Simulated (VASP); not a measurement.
VASP runs on La2O3 (atoms displaced from the space group 164 structure) share one base input (PBE GGA, plane waves, VASP's PBE PAW potentials (set 64)) and change the settings named in each case.

POSCAR:
```
La2O3
1.0
  3.9307800000   0.0000000000   0.0000000000
 -1.9653900000   3.4041550000   0.0000000000
  0.0000000000   0.0000000000   6.1119500000
La O
2 3
Cart
  1.9580630261   1.1422574019   4.6275284796
 -0.0145320937   2.2338677858   1.5062900775
  1.9848473610   1.1438028883   2.1480509395
 -0.0009198025   2.2915137466   3.9520052059
  0.0033215091  -0.0031318226  -0.0099747024
```

### INCAR
```
EDIFF = 1E-6   # SCF stop (eV)
GGA = PE   # PBE
ISIF = 2   # forces and stress, cell fixed
LREAL = .FALSE.   # projection in real space or not
LASPH = .TRUE.
LWAVE = .FALSE.
LMAXMIX = 6
PREC = Accurate
ALGO = Normal   # blocked Davidson
NELM = 100   # most electronic steps
ISMEAR = -1
LCHARG = .FALSE.
SIGMA = 0.02   # width (eV)
SYSTEM = La2O3
ENCUT = 400
```

**KPOINTS**
```
Automatic mesh
0
Gamma
6 6 4
0 0 0
```

POTCAR, in this order: La O (PBE.64 set). Program: vasp_std.

| change | E(σ→0) (eV/atom) | pressure (GPa) | largest force (eV/Å) |
|---|---|---|---|
| base run | -8.3715 | -2.14 | 0.336 |
| GGA removed, POTCAR La O (LDA.64 set) | -9.1720 | [?] | [?] |
| GGA_COMPAT = .FALSE., LNONCOLLINEAR = .TRUE., LSORBIT = .TRUE., MAGMOM = 0.0 0.0 0.0 0.0 0.0 0.0 0.0 0.0 0.0 0.0 0.0 0.0 0.0 0.0 0.0, program vasp_ncl | -8.4863 | -2.17 | [?] |
| KPOINTS 3×3×2 Γ-centred mesh | -8.3719 | -2.17 | 0.340 |

Task: What belongs in the gaps?

Result: 
- GGA removed, POTCAR La O (LDA.64 set), pressure (GPa): -10.02
- GGA removed, POTCAR La O (LDA.64 set), largest force (eV/Å): 0.391
- GGA_COMPAT = .FALSE., LNONCOLLINEAR = .TRUE., LSORBIT = .TRUE., MAGMOM = 0.0 0.0 0.0 0.0 0.0 0.0 0.0 0.0 0.0 0.0 0.0 0.0 0.0 0.0 0.0, program vasp_ncl, largest force (eV/Å): 0.335

Energies of different potentials or functionals have different zeros.  At 400 eV the pressure can carry a Pulay error.

Left out are runs that ran out of time, are held back, or changed the cell or the kind of run, fixed moments of cells without a moment, rows past the twelfth, gaps on odd meshes, pressures of charged cells and columns that move by less than the noise.

The structure comes from a computed database's La2O3 entry; how it stands against other phases isn't given here. The cell was not relaxed at this level, its atoms were moved at random.
